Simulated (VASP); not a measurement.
Method: TPSS meta-GGA, VASP's PBE PAW potentials (set 64) (plane waves; VASP).

The input files of a VASP run:

### KPOINTS
```
Automatic mesh
0
Gamma
 6 6 5
0 0 0
```

INCAR:
```
SYSTEM = P
PREC = Accurate
ENCUT = 520
EDIFF = 1E-6
NELM = 100
ALGO = Normal
LREAL = .FALSE.
LASPH = .TRUE.
ISMEAR = 0
SIGMA = 0.05
METAGGA = TPSS
LMIXTAU = .TRUE.
LWAVE = .FALSE.
LCHARG = .FALSE.
IBRION = 2
ISIF = 3
NSW = 60
EDIFFG = -0.02
```

### POSCAR
```
P
1
    1.6598964958    -5.2814427577     0.0000000000
    1.6598964958     5.2814427577    -0.0000000000
    0.0000000000     0.0000000000     4.3788729265
P
4
Direct
  0.1013515055   0.8986484945   0.9196305851
  0.3986484945   0.6013515055   0.4196305851
  0.6013515055   0.3986484945   0.5803694149
  0.8986484945   0.1013515055   0.0803694149
```

POTCAR, in this order: P (PBE.64 set). Program: vasp_std.

Output of the run:

File OSZICAR:
```
       N       E                     dE             d eps       ncg     rms          rms(c)
DAV:   1     0.624089663733E+02    0.62409E+02   -0.90921E+03  1092   0.142E+03
DAV:   2    -0.342924511937E+02   -0.96701E+02   -0.93807E+02  1508   0.268E+02
DAV:   3    -0.401124409496E+02   -0.58200E+01   -0.56809E+01  1532   0.628E+01
DAV:   4    -0.402065542943E+02   -0.94113E-01   -0.93928E-01  1482   0.959E+00
DAV:   5    -0.402083889675E+02   -0.18347E-02   -0.18342E-02  1554   0.117E+00    0.115E+01
DAV:   6    -0.391414281559E+02    0.10670E+01   -0.22526E+01  1110   0.518E+01    0.707E+00
DAV:   7    -0.403402699522E+02   -0.11988E+01   -0.12859E+00  1428   0.126E+01    0.357E+00
DAV:   8    -0.396294529349E+02    0.71082E+00   -0.19864E+00  1104   0.205E+01    0.101E+00
DAV:   9    -0.404100731483E+02   -0.78062E+00   -0.13365E+00  1092   0.164E+01    0.521E-01
DAV:  10    -0.404133831265E+02   -0.33100E-02   -0.10898E-02  1484   0.811E-01    0.295E-01
DAV:  11    -0.404118537175E+02    0.15294E-02   -0.45821E-03  1272   0.631E-01    0.832E-02
DAV:  12    -0.404133445581E+02   -0.14908E-02   -0.15741E-03  1368   0.486E-01    0.738E-02
DAV:  13    -0.404134230704E+02   -0.78512E-04   -0.36643E-04  1236   0.268E-01    0.161E-02
DAV:  14    -0.404136260617E+02   -0.20299E-03   -0.64501E-05  1368   0.115E-01    0.139E-02
DAV:  15    -0.404135915586E+02    0.34503E-04   -0.20225E-05  1278   0.505E-02    0.663E-03
DAV:  16    -0.404136288719E+02   -0.37313E-04   -0.13934E-05  1206   0.587E-02    0.297E-03
DAV:  17    -0.404136279990E+02    0.87282E-06   -0.20364E-06   906   0.211E-02
   1 F= -.40413628E+02 E0= -.40413616E+02  d E =-.404136E+02
       N       E                     dE             d eps       ncg     rms          rms(c)
DAV:   1    -0.404137900218E+02   -0.16115E-03   -0.64877E-03  1152   0.469E-01    0.722E-02
DAV:   2    -0.404137787473E+02    0.11275E-04   -0.29670E-04  1362   0.130E-01    0.431E-02
DAV:   3    -0.404137589540E+02    0.19793E-04   -0.40876E-05  1260   0.422E-02    0.192E-02
DAV:   4    -0.404137530145E+02    0.59395E-05   -0.14383E-05  1344   0.249E-02    0.657E-03
DAV:   5    -0.404137524265E+02    0.58791E-06   -0.15643E-06   690   0.133E-02
   2 F= -.40413752E+02 E0= -.40413740E+02  d E =-.124428E-03
```

File OUTCAR:
```
------------------------ aborting loop because EDIFF is reached ----------------------------------------
  FORCE on cell =-STRESS in cart. coord.  units (eV):
  Direction    XX          YY          ZZ          XY          YZ          ZX
  --------------------------------------------------------------------------------------
  Total       -0.0152225      0.0332405     -0.0566226      0.0000000      0.0000000      0.0000000
  in kB       -0.3171155      0.6924658     -1.1795613      0.0000000      0.0000000      0.0000000
  external PRESSURE =      -0.2680704 kB  Pullay stress =       0.0000000 kB
  volume of cell :       76.91
      direct lattice vectors                 reciprocal lattice vectors
     1.662136916 -5.284425817  0.000000000     0.300817577 -0.094617659  0.000000000
     1.662136916  5.284425817 -0.000000000     0.300817577  0.094617659  0.000000000
     0.000000000  0.000000000  4.378098604     0.000000000  0.000000000  0.228409657
 POSITION                                       TOTAL-FORCE (eV/Angst)
 -----------------------------------------------------------------------------------
      1.66214      4.21388      4.02641         0.000000      0.013611     -0.004408
      1.66214      1.07055      1.83736         0.000000     -0.013611     -0.004408
      1.66214     -1.07055      2.54074         0.000000      0.013611      0.004408
      1.66214     -4.21388      0.35169         0.000000     -0.013611      0.004408
 -----------------------------------------------------------------------------------
    total drift:                               -0.000000     -0.000000      0.000000
  FREE ENERGIE OF THE ION-ELECTRON SYSTEM (eV)
  ---------------------------------------------------
  free  energy   TOTEN  =       -40.4137524265 eV

  energy  without entropy=      -40.4137279354  energy(sigma->0) =      -40.41374018

 reached required accuracy - stopping structural energy minimisation
```
(Selected blocks of OUTCAR.)

### CONTCAR
```
P
   1.00000000000000
     1.6621369159703396   -5.2844258173936449    0.0000000000000000
     1.6621369159703396    5.2844258173936449   -0.0000000000000000
     0.0000000000000000    0.0000000000000000    4.3780986042722372
  P
     4
Direct
     0.1012925370181648    0.8987074629818352    0.9196711273220174
     0.3987074629818352    0.6012925370181648    0.4196711273220174
     0.6012925370181648    0.3987074629818352    0.5803288726779826
     0.8987074629818352    0.1012925370181648    0.0803288726779826
```

File OUTCAR:
```
 val. band max:        6.3987198676   @ k =   0.5000   0.5000   0.0000

 cond. band min:       6.5780556340   @ k =   0.5000   0.1667   0.0000


 Fermi energy:         6.4798065062

 k-point     1 :       0.0000    0.0000    0.0000
  band No.  band energies     occupation
      1      -9.5501      2.00000
      2      -6.5024      2.00000
      3      -3.2011      2.00000
      4      -0.5741      2.00000
      5       1.4164      2.00000
      6       1.6322      2.00000
      7       2.3786      2.00000
      8       3.5452      2.00000
      9       3.8662      2.00000
     10       5.0645      2.00000
     11       7.2530      0.00000
     12       7.6334      0.00000
     13       8.4658      0.00000
     14       9.5507      0.00000

 k-point     2 :       0.1667    0.0000    0.0000
  band No.  band energies     occupation
      1      -9.2036      2.00000
      2      -6.1969      2.00000
      3      -3.4550      2.00000
      4      -0.2432      2.00000
      5       0.6410      2.00000
      6       1.1804      2.00000
      7       1.6998      2.00000
      8       3.1848      2.00000
      9       3.6834      2.00000
     10       5.2368      2.00000
     11       7.5711      0.00000
     12       8.2390      0.00000
     13       9.7957      0.00000
     14      10.0328      0.00000

 k-point     3 :       0.3333    0.0000    0.0000
  band No.  band energies     occupation
      1      -8.1863      2.00000
      2      -5.2776      2.00000
      3      -4.7204      2.00000
      4      -1.6555      2.00000
      5       0.6070      2.00000
      6       0.6334      2.00000
      7       2.3962      2.00000
      8       3.2063      2.00000
      9       3.7375      2.00000
     10       4.7676      2.00000
     11       6.7531      0.00000
     12       8.0551      0.00000
     13       8.3771      0.00000
     14       8.7249      0.00000

 k-point     4 :       0.5000    0.0000    0.0000
  band No.  band energies     occupation
...
```

Without a dispersion term in the relaxation, distances and binding between the weakly bound layers, chains or molecules are unreliable, and so is what depends on them.

The compound is P in the black structure. This run relaxes it. Symmetry was kept, so distortions that lower it aren't found. The start is the result of an earlier pass.
